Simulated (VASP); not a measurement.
Level of theory: LDA (Ceperley-Alder, Perdew-Zunger), VASP's LDA PAW potentials (set 64) (plane waves; VASP).

Input for VASP

### POSCAR
```
Li2Se
1
    0.0000000000     2.8665168158     2.8665168158
    2.8665168158     0.0000000000     2.8665168158
    2.8665168158     2.8665168158     0.0000000000
Li Se
2 1
Direct
  0.2500000000   0.2500000000   0.2500000000
  0.7500000000   0.7500000000   0.7500000000
  0.0000000000   0.0000000000   0.0000000000
```

**KPOINTS**
```
Regular mesh
0
gamma
 8 8 8
0 0 0
```

### INCAR
```
SYSTEM = Li2Se
PREC = Accurate
ENCUT = 520
EDIFF = 1E-7
NELM = 100
ALGO = Normal
LREAL = .FALSE.
LASPH = .TRUE.
ISMEAR = 0
SIGMA = 0.05
LMAXMIX = 4
LWAVE = .FALSE.
LCHARG = .FALSE.
ISIF = 2
```

POTCAR, in this order: Li_sv Se (LDA.64 set). Program: vasp_std.

Output

**OUTCAR**
```
 ion  position               nearest neighbor table
   1  0.250  0.250  0.250-   3 2.48   3 2.48   3 2.48   3 2.48
   2  0.750  0.750  0.750-   3 2.48   3 2.48   3 2.48   3 2.48
   3  0.000  0.000  0.000-   2 2.48   2 2.48   2 2.48   1 2.48   1 2.48   1 2.48   2 2.48   1 2.48
  LATTYP: Found a face centered cubic cell.
 ALAT       =     5.7330336316
 Subroutine PRICEL returns:
 Original cell was already a primitive cell.
 Subroutine GETGRP returns: Found 48 space group operations
The static configuration has the point symmetry O_h .
The dynamic configuration has the point symmetry O_h .
 Subroutine INISYM returns: Found 48 space group operations
 Subroutine IBZKPT returns following result:
 Found     29 irreducible k-points:

 Following reciprocal coordinates:
            Coordinates               Weight
  0.000000  0.000000  0.000000      1.000000
  0.125000  0.000000  0.000000      8.000000
  0.250000  0.000000  0.000000      8.000000
  0.375000  0.000000  0.000000      8.000000
  0.500000  0.000000  0.000000      4.000000
  0.125000  0.125000  0.000000      6.000000
  0.250000  0.125000  0.000000     24.000000
  0.375000  0.125000  0.000000     24.000000
  0.500000  0.125000  0.000000     24.000000
 -0.375000  0.125000  0.000000     24.000000
 -0.250000  0.125000  0.000000     24.000000
 -0.125000  0.125000  0.000000     12.000000
  0.250000  0.250000  0.000000      6.000000
  0.375000  0.250000  0.000000     24.000000
  0.500000  0.250000  0.000000     24.000000
 -0.375000  0.250000  0.000000     24.000000
 -0.250000  0.250000  0.000000     12.000000
  0.375000  0.375000  0.000000      6.000000
  0.500000  0.375000  0.000000     24.000000
 -0.375000  0.375000  0.000000     12.000000
  0.500000  0.500000  0.000000      3.000000
  0.375000  0.250000  0.125000     24.000000
  0.500000  0.250000  0.125000     48.000000
...
```

OSZICAR:
```
       N       E                     dE             d eps       ncg     rms          rms(c)
DAV:   1     0.384894512067E+02    0.38489E+02   -0.58205E+03   580   0.116E+03
DAV:   2    -0.593193604308E+01   -0.44421E+02   -0.42780E+02   694   0.202E+02
DAV:   3    -0.122226098118E+02   -0.62907E+01   -0.62709E+01  1042   0.552E+01
DAV:   4    -0.123802403555E+02   -0.15763E+00   -0.15753E+00   850   0.116E+01
DAV:   5    -0.123826616595E+02   -0.24213E-02   -0.24209E-02   874   0.118E+00    0.292E+00
DAV:   6    -0.121897942206E+02    0.19287E+00   -0.30635E-01   648   0.241E+00    0.182E+00
DAV:   7    -0.121564907649E+02    0.33303E-01   -0.14531E-01   798   0.175E+00    0.734E-01
DAV:   8    -0.121557472291E+02    0.74354E-03   -0.13148E-02   718   0.831E-01    0.203E-01
DAV:   9    -0.121556141619E+02    0.13307E-03   -0.88159E-04   774   0.164E-01    0.103E-01
DAV:  10    -0.121556561031E+02   -0.41941E-04   -0.62669E-05   656   0.650E-02    0.341E-02
DAV:  11    -0.121556558655E+02    0.23757E-06   -0.60100E-06   790   0.235E-02    0.925E-03
DAV:  12    -0.121556560118E+02   -0.14633E-06   -0.89908E-07   692   0.654E-03    0.415E-03
DAV:  13    -0.121556559674E+02    0.44379E-07   -0.24659E-07   582   0.373E-03
   1 F= -.12155656E+02 E0= -.12155656E+02  d E =-.245971E-29
```

### OUTCAR
```
------------------------ aborting loop because EDIFF is reached ----------------------------------------
  FORCE on cell =-STRESS in cart. coord.  units (eV):
  Direction    XX          YY          ZZ          XY          YZ          ZX
  --------------------------------------------------------------------------------------
  Total        0.7829506      0.7829506      0.7829506      0.0000000      0.0000000     -0.0000000
  in kB       26.6287932     26.6287932     26.6287932      0.0000000      0.0000000     -0.0000000
  external PRESSURE =      26.6287932 kB  Pullay stress =       0.0000000 kB
  volume of cell :       47.11
      direct lattice vectors                 reciprocal lattice vectors
     0.000000000  2.866516816  2.866516816    -0.174427723  0.174427723  0.174427723
     2.866516816  0.000000000  2.866516816     0.174427723 -0.174427723  0.174427723
     2.866516816  2.866516816  0.000000000     0.174427723  0.174427723 -0.174427723
 POSITION                                       TOTAL-FORCE (eV/Angst)
 -----------------------------------------------------------------------------------
      1.43326      1.43326      1.43326         0.000000      0.000000      0.000000
      4.29978      4.29978      4.29978        -0.000000     -0.000000     -0.000000
      0.00000      0.00000      0.00000         0.000000      0.000000     -0.000000
 -----------------------------------------------------------------------------------
    total drift:                                0.000000     -0.000000      0.000000
  FREE ENERGIE OF THE ION-ELECTRON SYSTEM (eV)
  ---------------------------------------------------
  free  energy   TOTEN  =       -12.1556559674 eV

  energy  without entropy=      -12.1556559674  energy(sigma->0) =      -12.15565597
```
(Selected blocks of OUTCAR.)

### OUTCAR
```
 val. band max:        1.8565636790   @ k =   0.0000   0.0000   0.0000

 cond. band min:       4.5256739691   @ k =   0.5000   0.5000   0.0000


 Fermi energy:         2.2421465772

 k-point     1 :       0.0000    0.0000    0.0000
  band No.  band energies     occupation
      1     -41.7012      2.00000
      2     -41.6538      2.00000
      3      -9.9587      2.00000
      4       1.8566      2.00000
      5       1.8566      2.00000
      6       1.8566      2.00000
      7       5.6941      0.00000
      8       7.3627      0.00000
      9       7.3627      0.00000
     10       7.3627      0.00000

 k-point     2 :       0.1250    0.0000    0.0000
  band No.  band energies     occupation
      1     -41.6993      2.00000
      2     -41.6555      2.00000
      3      -9.8979      2.00000
      4       1.0801      2.00000
      5       1.7372      2.00000
      6       1.7372      2.00000
      7       6.1783      0.00000
      8       7.6300      0.00000
      9       7.6300      0.00000
     10       7.8886      0.00000

 k-point     3 :       0.2500    0.0000    0.0000
  band No.  band energies     occupation
      1     -41.6939      2.00000
      2     -41.6602      2.00000
      3      -9.7412      2.00000
      4      -0.2246      2.00000
      5       1.4875      2.00000
      6       1.4875      2.00000
      7       6.7752      0.00000
      8       7.9766      0.00000
      9       7.9766      0.00000
     10       9.0788      0.00000

 k-point     4 :       0.3750    0.0000    0.0000
  band No.  band energies     occupation
      1     -41.6858      2.00000
      2     -41.6675      2.00000
      3      -9.5677      2.00000
      4      -1.2156      2.00000
      5       1.2770      2.00000
      6       1.2770      2.00000
      7       7.2363      0.00000
      8       7.8470      0.00000
      9       7.8470      0.00000
     10       9.9430      0.00000

 k-point     5 :       0.5000    0.0000    0.0000
...
```

The compound is Li2Se in the antifluorite structure. This cell is one point of a volume scan, at 0.94 of the reference volume.
